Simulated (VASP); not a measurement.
# SnS in VASP: single point with HSE06

Aim: the single point of SnS with HSE06.

All numbers are computed with VASP 6.6.1; they aren't measurements. Logs are shortened: lines on timing, memory, paths and dates and some standing lists are left out, and cuts for length are marked.

## Step 1: The cell of the first run

The cell holds a slab with vacuum, 4 atoms: a = 4.354 Å, b = 3.830 Å, c = 29.669 Å, α = 90.00°, β = 90.00°, γ = 90.00°.

## Step 2: Single point, HSE06 (strain -3.0%)

The input, POSCAR:

```
SnS
1.0
    4.3535019471      0.0000000000      0.0000000000
    0.0000000000      3.8302120077      0.0000000000
    0.0000000000      0.0000000000     29.6690932889
Sn S
2 2
Direct
    0.0991061199      0.0000000000      0.3713291047
    0.5991061199      0.5000000000      0.2690679514
    0.5008938801      0.5000000000      0.3548812303
    0.0008938801      0.0000000000      0.2855158258
```

The input, INCAR.step1:

```
ALGO = Normal ; DIPOL = 0.5 0.5 0.320
EDIFF = 1E-5 ; ENCUT = 400
GGA = PE ; GGA_COMPAT = False
IDIPOL = 3 ; ISIF = 2
ISMEAR = 0 ; LASPH = True
LCHARG = False ; LDIPOL = True
LREAL = False ; LWAVE = True
NBANDS = 28 ; NELM = 120
NELMDL = -8 ; PREC = Accurate
SIGMA = 0.01
```

The input, INCAR.step2:

```
ALGO = Normal ; DIPOL = 0.5 0.5 0.320
EDIFF = 1E-6 ; ENCUT = 400
GGA = PE ; GGA_COMPAT = False
HFSCREEN = 0.2079 ; IDIPOL = 3
ISIF = 2 ; ISMEAR = 0
ISTART = 1 ; LASPH = True
LCHARG = False ; LDIPOL = True
LHFCALC = True ; LREAL = False
LWAVE = False ; NBANDS = 28
NELM = 120 ; PREC = Accurate
PRECFOCK = Normal ; SIGMA = 0.01
```

The input, KPOINTS:

```
k-points
0
Gamma
  4 4 1
```

Potentials or basis: VASP PAW PBE potentials, release 64 (Sn_d, S).

Started as:

```
> cat potpaw_PBE.64/Sn_d/POTCAR potpaw_PBE.64/S/POTCAR > POTCAR
> cp INCAR.step1 INCAR
> mpirun -np 1 vasp_std > vasp.out
> cp INCAR.step2 INCAR
> mpirun -np 1 vasp_std > vasp.out
```

OUTCAR:

```text
EDIFF = 1E-6
   ENCUT = 400
   GGA = PE
   HFSCREEN = 0.2079
   ISIF = 2
   ISMEAR = 0
   ISTART = 1
   LASPH = True
   LHFCALC = True
   LREAL = False
   NELM = 120
   PREC = Accurate
   PRECFOCK = Normal

 ion  position               nearest neighbor table
   1  0.099  0.000  0.371-   4 2.58   3 2.64   3 2.64   3 3.27   3 3.27
   2  0.599  0.500  0.269-   3 2.58   4 2.64   4 2.64   4 3.27   4 3.27
   3  0.501  0.500  0.355-   2 2.58   1 2.64   1 2.64   1 3.27   1 3.27
   4  0.001  0.000  0.286-   1 2.58   2 2.64   2 2.64   2 3.27   2 3.27

  LATTYP: Found a simple orthorhombic cell.
 ALAT       =     3.8302120077
 B/A-ratio  =     1.1366216644
 C/A-ratio  =     7.7460707734

  Lattice vectors:

 A1 = (   0.0000000000,  -3.8302120077,   0.0000000000)
 A2 = (   4.3535019471,   0.0000000000,   0.0000000000)
 A3 = (   0.0000000000,   0.0000000000,  29.6690932889)

Analysis of symmetry for initial positions (statically):
=====================================================================
 Subroutine PRICEL returns:
 Original cell was already a primitive cell.

 Routine SETGRP: Setting up the symmetry group for a
 simple orthorhombic supercell.

 Subroutine GETGRP returns: Found  4 space group operations
 (whereof  2 operations were pure point group operations)
 out of a pool of  8 trial point group operations.

The static configuration has the point symmetry C_1h.
 The point group associated with its full space group is C_2v.

Analysis of symmetry for dynamics (positions and initial velocities):
=====================================================================
 Subroutine PRICEL returns:
 Original cell was already a primitive cell.

 Routine SETGRP: Setting up the symmetry group for a
 simple orthorhombic supercell.

 Subroutine GETGRP returns: Found  4 space group operations
 (whereof  2 operations were pure point group operations)
 out of a pool of  8 trial point group operations.

The dynamic configuration has the point symmetry C_1h.
 The point group associated with its full space group is C_2v.

 Subroutine INISYM returns: Found  4 space group operations
 (whereof  2 operations are pure point group operations),
 and found     1 'primitive' translations

----------------------------------------------------------------------------------------

                                     Primitive cell

  volume of cell :     494.7272

  direct lattice vectors                    reciprocal lattice vectors
     4.353501947  0.000000000  0.000000000     0.229700138  0.000000000  0.000000000
     0.000000000  3.830212008  0.000000000     0.000000000  0.261082154  0.000000000
     0.000000000  0.000000000 29.669093289     0.000000000  0.000000000  0.033705108

  length of vectors
     4.353501947  3.830212008 29.669093289     0.229700138  0.261082154  0.033705108

  position of ions in fractional coordinates (direct lattice)
     0.099106120  0.000000000  0.371329105
     0.599106120  0.500000000  0.269067951
     0.500893880  0.500000000  0.354881230
     0.000893880  0.000000000  0.285515826

  ion indices of the primitive-cell ions
   primitive index   ion index
                 1           1
                 2           2
                 3           3
                 4           4

----------------------------------------------------------------------------------------

 KPOINTS: k-points

Automatic generation of k-mesh.
 Grid dimensions read from file:
 generate k-points for:    4    4    1

 Generating k-lattice:

  Cartesian coordinates                     Fractional coordinates (reciprocal lattice)
     0.057425035  0.000000000  0.000000000     0.250000000  0.000000000  0.000000000
     0.000000000  0.065270538  0.000000000     0.000000000  0.250000000  0.000000000
     0.000000000  0.000000000  0.033705108     0.000000000  0.000000000  1.000000000

  Length of vectors
     0.057425035  0.065270538  0.033705108

  Shift w.r.t. Gamma in fractional coordinates (k-lattice)
     0.000000000  0.000000000  0.000000000

 Subroutine IBZKPT returns following result:
 ===========================================

 Found      9 irreducible k-points:

 Following reciprocal coordinates:
            Coordinates               Weight
  0.000000  0.000000  0.000000      1.000000
  0.250000  0.000000  0.000000      2.000000
  0.500000  0.000000  0.000000      1.000000
  0.000000  0.250000  0.000000      2.000000
  0.250000  0.250000  0.000000      4.000000
  0.500000  0.250000  0.000000      2.000000
  0.000000  0.500000  0.000000      1.000000
  0.250000  0.500000  0.000000      2.000000
  0.500000  0.500000  0.000000      1.000000
   k-points           NKPTS =      9   k-points in BZ     NKDIM =     16   number of bands    NBANDS=     28
   number of dos      NEDOS =    301   number of ions     NIONS =      4
   total plane-waves  NPLWV = 153664
   dimension x,y,z NGX =    28 NGY =   28 NGZ =  196
   dimension x,y,z NGXF=    56 NGYF=   56 NGZF=  392
   ions per type =               2   2
   NGX,Y,Z   is equivalent  to a cutoff of  10.69, 12.15, 10.98 a.u.
   NGXF,Y,Z  is equivalent  to a cutoff of  21.38, 24.31, 21.97 a.u.
 SYSTEM =  unknown system
   PREC   = accura    normal or accurate (medium, high low for compatibility)
   ISTART =      1    job   : 0-new  1-cont  2-samecut
   ICHARG =      0    charge: 1-file 2-atom 10-const
   ISPIN  =      1    spin polarized calculation?
   LNONCOLLINEAR =      F non collinear calculations
   LSORBIT =      F    spin-orbit coupling
   LASPH  =      T    aspherical Exc in radial PAW
   ENCUT  =  400.0 eV  29.40 Ry    5.42 a.u.   7.10  6.25 48.38*2*pi/ulx,y,z
   NELM   =    120;   NELMIN=  2; NELMDL=  0     # of ELM steps
   EDIFF  = 0.1E-05   stopping-criterion for ELM
   LREAL  =      F    real-space projection
   EDIFFG = 0.1E-04   stopping-criterion for IOM
   NSW    =      0    number of steps for IOM
   IBRION =     -1    ionic relax: 0-MD 1-quasi-New 2-CG
   NFREE  =      0    steps in history (QN), initial steepest desc. (CG)
   ISIF   =      2    stress and relaxation
   ISYM   =      3    0-nonsym 1-usesym 2-fastsym
   POTIM  = 0.5000    time-step for ionic-motion
   TEBEG  =    0.0;   TEEND  =   0.0 temperature during run
   PSTRESS=    0.0 pullay stress
   NELECT =      40.0000    total number of electrons
   NUPDOWN=      -1.0000    fix difference up-down
   EMIN   =  10.00;   EMAX   =-10.00  energy-range for DOS
   EFERMI =   0.00;   METHOD = LEGACY
   ISMEAR =     0;   SIGMA  =   0.01  broadening in eV -4-tet -1-fermi 0-gaus
   EFERMI_NEDOS =   21; number of points for ismear=-14 and -15
   IALGO  =     38    algorithm
   IMIX   =      1    mixing-type and parameters
     AMIX     =   0.40;   BMIX     =  1.00
     AMIX_MAG =   1.60;   BMIX_MAG =  1.00
  volume/ion in A,a.u.               =     123.68       834.65
  Fermi-wavevector in a.u.,A,eV,Ry     =   0.707902  1.337740  6.818215  0.501125
  Thomas-Fermi vector in A             =   1.794074
   LORBIT       =      0    0 simple, 1 ext, 2 COOP (PROOUT), +10 PAW based schemes
   GGA     = PE    functional components
   LHFCALC =     T    Hartree Fock is set to
   PRECFOCK=normal    Normal, Fast or Accurate (Low or Medium for compatibility)
   ENCUT4O =  -1.0   cutoff for four orbital integrals eV
   NKREDX  =     1    reduce k-point grid by
   NKREDY  =     1    reduce k-point grid by
   NKREDZ  =     1    reduce k-point grid by
   AEXX    =    0.2500 exact exchange contribution
   HFSCREEN=    0.2079 screening length (either q_TF or 0.3 A-1)
   HFSCREENC=   0.2079 screening length for correlation (either q_TF or 0.3 A-1)
   ENCUTFOCK=  -1.0 apply spherical cutoff to Coloumb kernel
   IVDW    =     0    specifies the selected vdW correction
   LEPSILON=     F    determine dielectric tensor
   LRPA    =     F    only Hartree local field effects (RPA)
 non-spin polarized calculation
 Gauss-broadening in eV      SIGMA  =   0.01
  energy-cutoff  :      400.00
  volume of cell :      494.73
 maximum number of plane-waves:      9024
  NGX = 24; NGY = 20; NGZ =150

 number of electron      39.9999979 magnetization

 dipolmoment           0.000000      0.000000     -0.000022 electrons x Angstroem

 Free energy of the ion-electron system (eV)
  ---------------------------------------------------
  ext. energy  EPLUGINS =         0.00000000
  ---------------------------------------------------
  free energy    TOTEN  =       -20.98030336 eV

  energy without entropy =      -20.98030336  energy(sigma->0) =      -20.98030336

 E-fermi :  -2.9205     XC(G=0):  -1.9403

 val. band max:       -2.9772643321   @ k =   0.0000   0.0000   0.0000
 cond. band min:      -0.8649211438   @ k =   0.0000   0.0000   0.0000
 fundamental gap:      2.1123431883
 Fermi energy:        -2.9204757913

 k-point     1 :       0.0000    0.0000    0.0000
  band No.  band energies     occupation
      1     -25.9534      2.00000
      2     -25.9380      2.00000
      3     -25.9246      2.00000
      4     -25.9191      2.00000
      5     -25.8909      2.00000
      6     -25.8653      2.00000
[... 20 lines left out ...]
     27       2.7832      0.00000
     28       2.7958      0.00000

 k-point     2 :       0.2500    0.0000    0.0000
  band No.  band energies     occupation
      1     -25.9507      2.00000
      2     -25.9391      2.00000
      3     -25.9266      2.00000
      4     -25.9229      2.00000
      5     -25.8819      2.00000
      6     -25.8642      2.00000
[... 20 lines left out ...]
     27       2.6524      0.00000
     28       3.1942      0.00000

 k-point     3 :       0.5000    0.0000    0.0000
  band No.  band energies     occupation
      1     -25.9442      2.00000
      2     -25.9442      2.00000
      3     -25.9277      2.00000
      4     -25.9277      2.00000
      5     -25.8681      2.00000
      6     -25.8681      2.00000
[... 20 lines left out ...]
     27       3.4778      0.00000
     28       3.4780      0.00000

 k-point     4 :       0.0000    0.2500    0.0000
  band No.  band energies     occupation
      1     -25.9432      2.00000
      2     -25.9374      2.00000
      3     -25.9218      2.00000
      4     -25.9186      2.00000
      5     -25.8851      2.00000
      6     -25.8672      2.00000
[... 20 lines left out ...]
     27       2.7991      0.00000
     28       2.8874      0.00000

 k-point     5 :       0.2500    0.2500    0.0000
  band No.  band energies     occupation
      1     -25.9466      2.00000
      2     -25.9427      2.00000
      3     -25.9219      2.00000
      4     -25.9183      2.00000
      5     -25.8772      2.00000
      6     -25.8659      2.00000
[... 20 lines left out ...]
     27       3.2139      0.00000
     28       3.3509      0.00000

 k-point     6 :       0.5000    0.2500    0.0000
  band No.  band energies     occupation
      1     -25.9491      2.00000
      2     -25.9491      2.00000
      3     -25.9201      2.00000
      4     -25.9200      2.00000
      5     -25.8671      2.00000
      6     -25.8671      2.00000
[... 20 lines left out ...]
     27       4.2790      0.00000
     28       4.2793      0.00000

 k-point     7 :       0.0000    0.5000    0.0000
  band No.  band energies     occupation
      1     -25.9501      2.00000
      2     -25.9501      2.00000
      3     -25.9044      2.00000
      4     -25.9044      2.00000
      5     -25.8756      2.00000
      6     -25.8756      2.00000
[... 20 lines left out ...]
     27       3.7964      0.00000
     28       3.7966      0.00000

 k-point     8 :       0.2500    0.5000    0.0000
  band No.  band energies     occupation
      1     -25.9576      2.00000
      2     -25.9576      2.00000
      3     -25.9037      2.00000
      4     -25.9037      2.00000
      5     -25.8715      2.00000
      6     -25.8715      2.00000
[... 20 lines left out ...]
     27       4.3030      0.00000
     28       4.3031      0.00000

 k-point     9 :       0.5000    0.5000    0.0000
  band No.  band energies     occupation
      1     -25.9649      2.00000
      2     -25.9649      2.00000
      3     -25.9034      2.00000
      4     -25.9034      2.00000
      5     -25.8677      2.00000
      6     -25.8677      2.00000
[... 20 lines left out ...]
     27       5.6389      0.00000
     28       5.6389      0.00000

------------------------ aborting loop because EDIFF is reached ----------------------------------------

 vacuum level on the upper side and lower side of the slab       (xc-potential included)        -0.004        -0.004

  FORCE on cell =-STRESS in cart. coord.  units (eV):
  Direction    XX          YY          ZZ          XY          YZ          ZX
  --------------------------------------------------------------------------------------
  -------------------------------------------------------------------------------------
  Total        0.6066236      1.7670847     -0.3831856      0.0000000      0.0000000      0.0000000
  in kB        1.9645544      5.7227151     -1.2409489      0.0000000      0.0000000      0.0000000
  external PRESSURE =       2.1487736 kB  Pullay stress =       0.0000000 kB

 VOLUME and BASIS-vectors are now :
 -----------------------------------------------------------------------------
  energy-cutoff  :      400.00
  volume of cell :      494.73
      direct lattice vectors                 reciprocal lattice vectors
     4.353501947  0.000000000  0.000000000     0.229700138  0.000000000  0.000000000
     0.000000000  3.830212008  0.000000000     0.000000000  0.261082154  0.000000000
     0.000000000  0.000000000 29.669093289     0.000000000  0.000000000  0.033705108

 POSITION                                       TOTAL-FORCE (eV/Angst)
 -----------------------------------------------------------------------------------
      0.43146      0.00000     11.01700        -0.027924      0.000000     -0.093559
      2.60821      1.91511      7.98300        -0.027924      0.000000      0.093559
      2.18064      1.91511     10.52900         0.027924      0.000000     -0.014113
      0.00389      0.00000      8.47100         0.027924      0.000000      0.014113
 -----------------------------------------------------------------------------------
    total drift:                               -0.000054      0.000000     -0.000046

  FREE ENERGIE OF THE ION-ELECTRON SYSTEM (eV)
  ---------------------------------------------------
  free  energy   TOTEN  =       -20.9803033566 eV

  energy  without entropy=      -20.9803033566  energy(sigma->0) =      -20.98030336

 vacuum level on the upper side and lower side of the slab         2.056         2.056
```

Run time: 34 min. Hardware: 1 thread of Intel Xeon 8259CL, shared host; peak memory 0.59 GiB.

Results:

| Item | Value |
| --- | --- |
| Free energy | -20.9803 eV |
| Largest force | 0.098 eV/Å |
| Band gap on the k mesh | 2.11 eV |

Forces in eV/Å, atoms in the order of the input:
```
Sn  -0.028  0.000 -0.094
Sn  -0.028  0.000  0.094
S    0.028  0.000 -0.014
S    0.028  0.000  0.014
```

Caveat: the cell differs from its parent crystal (strain -3.0%); the PAW data sets were made with another functional, which shifts forces and pressure a little; spin-orbit coupling is left out, which moves the levels of the heavy elements.
